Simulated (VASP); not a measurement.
An input for Quantum ESPRESSO's pw.x (written as the equivalent of a VASP run, and not itself run):

```
&CONTROL
  calculation = 'scf'
  pseudo_dir = './pseudo'
  outdir = './out'
  tprnfor = .true.
  tstress = .true.
/
&SYSTEM
  ibrav = 0
  nat = 2
  ntyp = 2
  ecutwfc = 84
  occupations = 'tetrahedra'
  input_dft = 'pbe'
  vdw_corr = 'grimme-d3'
  dftd3_version = 4
  dftd3_threebody = .false.
/
&ELECTRONS
  conv_thr = 7.3e-09
  electron_maxstep = 100
/
ATOMIC_SPECIES
  Ru 101.070 Ru.upf
  Nb 92.906 Nb.upf
CELL_PARAMETERS angstrom
     3.0445090    0.0000000    0.0000000
     0.0000000    3.0445090    0.0000000
    -0.0000000    0.0000000    3.3348332
ATOMIC_POSITIONS crystal
  Ru   0.5000000  0.5000000  0.5000000
  Nb   0.0000000  0.0000000  0.0000000
K_POINTS automatic
  13 13 12 0 0 0
```

### Question
Write the VASP files for the same calculation (PBE-D3(BJ)).

### Answer
This is not unique; one that fits is 
### POSCAR
```
NbRu
1
    3.0445090397     0.0000000000     0.0000000000
    0.0000000000     3.0445090397     0.0000000000
   -0.0000000000     0.0000000000     3.3348332264
Ru Nb
1 1
Direct
  0.5000000000   0.5000000000   0.5000000000
  0.0000000000   0.0000000000   0.0000000000
```

**INCAR**
```
! general
SYSTEM  = NbRu
PREC    = Accurate
ENCUT   = 400   ! plane-wave cut-off (eV)
LREAL   = .False.
LASPH   = .True.

! electronic loop
EDIFF   = 1E-7   ! SCF stop (eV)
NELM    = 100
ALGO    = Normal   ! blocked Davidson
LMAXMIX = 4   ! l cut-off of mixed one-centre charges

! smearing
ISMEAR  = -5   ! tetrahedra, Bloechl

! functional
GGA     = PE
IVDW    = 12

! ions
ISIF    = 2   ! forces and stress, cell fixed

! output
LWAVE   = .False.
LCHARG  = .True.
LORBIT  = 11
NEDOS   = 601   ! DOS grid
```

File KPOINTS:
```
Automatic mesh
0
Gamma
13 13 12
0 0 0
```

POTCAR, in this order: Ru_pv Nb_sv (PBE.64 set). Program: vasp_std.

The two are equivalent in intent, not identical: the potentials are each code's own (VASP's PAW set, PseudoDojo norm-conserving files in pw.x), so ENCUT and ecutwfc are chosen apart and not converted; conv_thr bounds pw.x's estimated SCF error, while EDIFF bounds the energy change between steps.

The structure comes from a measured NbRu entry (P4/mmm) of the Crystallography Open Database, whose conditions weren't checked. It was relaxed first.
